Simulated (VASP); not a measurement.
LaC35 (a cell with a defect) (Graphite 2H): electric field gradients with r2SCAN

Crystal: LaC35 (a cell with a defect) (Graphite 2H).

```
La C
1.0
     7.41000    0.00000    0.00000
    -3.70500    6.41725    0.00000
     0.00000    0.00000    6.79000
La C
1 35
Direct
  0.00000 0.00000 0.80873
  0.00223 0.33600 0.04469
  0.00223 0.66623 0.04469
  0.33377 0.99777 0.04469
  0.33377 0.33600 0.04469
  0.33333 0.66667 0.04345
  0.66400 0.99777 0.04469
  0.66667 0.33333 0.02490
  0.66400 0.66623 0.04469
  0.00000 0.00000 0.43336
  0.99974 0.33342 0.47774
  0.99974 0.66633 0.47774
  0.33367 0.00026 0.47774
  0.33367 0.33342 0.47774
  0.33333 0.66667 0.49100
  0.66658 0.00026 0.47774
  0.66667 0.33333 0.48695
  0.66658 0.66633 0.47774
  0.11763 0.23525 0.05270
  0.11193 0.55597 0.04358
  0.11763 0.88237 0.05270
  0.44464 0.22232 0.03147
  0.44403 0.55597 0.04358
  0.44403 0.88807 0.04358
  0.77768 0.22232 0.03147
  0.77768 0.55536 0.03147
  0.76475 0.88237 0.05270
  0.22341 0.11171 0.45727
  0.22231 0.44462 0.48404
  0.22231 0.77769 0.48404
  0.55574 0.11149 0.48663
  0.55574 0.44426 0.48663
  0.55538 0.77769 0.48404
  0.88829 0.11171 0.45727
  0.88851 0.44426 0.48663
  0.88829 0.77659 0.45727
```

| Item | Value |
| --- | --- |
| Program | VASP 6.6.1 |
| Task | electric field gradients |
| Functional | r2SCAN |
| Potentials or basis | VASP PAW PBE potentials, release 64 (La, C) |
| Cutoff | 520 eV |
| k mesh | 3 × 3 × 3 |
| Occupations | fermi-dirac, width 0.01 eV |
| Spin | no spin polarisation |
| Dipole correction | no |
| Charge | -1 |
| Further INCAR settings | LREAL = Auto; ALGO = Normal; EDIFF = 1e-08; NBANDS = 100; NELECT = 152.0 |

| Item | Value |
| --- | --- |
| Largest force | 0.310 eV/Å |
| Band gap on the k mesh | 0.10 eV, indirect (least direct gap 0.59 eV) |

Forces in eV/Å, atoms in the order of the input:
```
La   0.000  0.000  0.310
C    0.127  0.071  0.004
C    0.125  0.074  0.004
C   -0.002 -0.145  0.004
C   -0.127  0.071  0.004
C    0.000  0.000  0.002
C    0.002 -0.145  0.004
C    0.000  0.000  0.021
C   -0.125  0.074  0.004
C    0.000  0.000  0.012
C    0.002 -0.023  0.003
C   -0.019  0.013  0.003
C   -0.021  0.010  0.003
C   -0.002 -0.023  0.003
C    0.000  0.000 -0.009
C    0.021  0.010  0.003
C    0.000  0.000 -0.033
C    0.019  0.013  0.003
C    0.000  0.082 -0.080
C   -0.055 -0.032  0.034
C    0.071 -0.041 -0.080
C    0.014  0.008  0.001
C    0.055 -0.032  0.034
C    0.000  0.064  0.034
C   -0.014  0.008  0.001
C    0.000 -0.016  0.001
C   -0.071 -0.041 -0.080
C    0.040  0.023 -0.045
C    0.000  0.000 -0.019
C    0.000  0.000 -0.019
C    0.000  0.002 -0.007
C    0.002 -0.001 -0.007
C    0.000  0.000 -0.019
C   -0.040  0.023 -0.045
C   -0.002 -0.001 -0.007
C    0.000 -0.046 -0.045
```

Levels at points of the mesh, in eV from the valence-band top:
```
           k point  band 72  band 73  band 74  band 75  band 76  band 77  band 78  band 79  band 80  band 81
(0.00, 0.00, 0.00)    -1.21    -1.21    -1.02    -0.44    -0.44     0.41     0.48     0.48     2.58     2.80
```

Electric field gradients, principal values (V/Å²):
```csv
atom,Vxx,Vyy,Vzz
1 La,218.703,218.704,-437.408
2 C,-12.006,-21.555,33.561
3 C,-12.006,-21.555,33.561
4 C,-12.006,-21.555,33.561
5 C,-12.006,-21.555,33.561
6 C,-14.414,-14.414,28.828
7 C,-12.006,-21.555,33.561
8 C,-17.412,-17.412,34.823
9 C,-12.006,-21.555,33.561
10 C,-10.403,-10.405,20.809
11 C,-13.284,-15.089,28.373
12 C,-13.283,-15.090,28.373
13 C,-13.283,-15.090,28.373
14 C,-13.283,-15.089,28.373
15 C,-14.102,-14.103,28.205
16 C,-13.284,-15.089,28.373
17 C,-14.466,-14.466,28.931
18 C,-13.283,-15.089,28.373
19 C,-5.356,-41.888,47.244
20 C,-14.906,-15.977,30.883
21 C,-5.358,-41.887,47.245
22 C,-8.251,-10.875,19.126
23 C,-14.906,-15.977,30.883
24 C,-14.906,-15.977,30.883
25 C,-8.253,-10.874,19.126
26 C,-8.251,-10.875,19.126
27 C,-5.356,-41.888,47.244
28 C,-8.621,-12.018,20.639
29 C,-11.875,-12.813,24.689
30 C,-11.877,-12.812,24.689
31 C,-11.916,-13.553,25.468
32 C,-11.916,-13.552,25.469
33 C,-11.875,-12.813,24.689
34 C,-8.621,-12.018,20.638
35 C,-11.916,-13.553,25.468
36 C,-8.621,-12.018,20.639
```

Wall time 19 min on 1 thread of AMD EPYC 9R45 96-Core Processor (Zen 5), with other jobs on the host, peak memory 0.49 GiB.

Caveat: the cell carries a net charge on a neutralising background, which shifts energy and pressure; the cell is charged against a uniform background, so pressure and absolute levels hang on convention; the PAW data sets were made with another functional, which shifts forces and pressure a little; spin-orbit coupling is left out, which moves the levels of the heavy elements. r2SCAN opens gaps a little over a GGA but as a rule still falls short of measured ones.
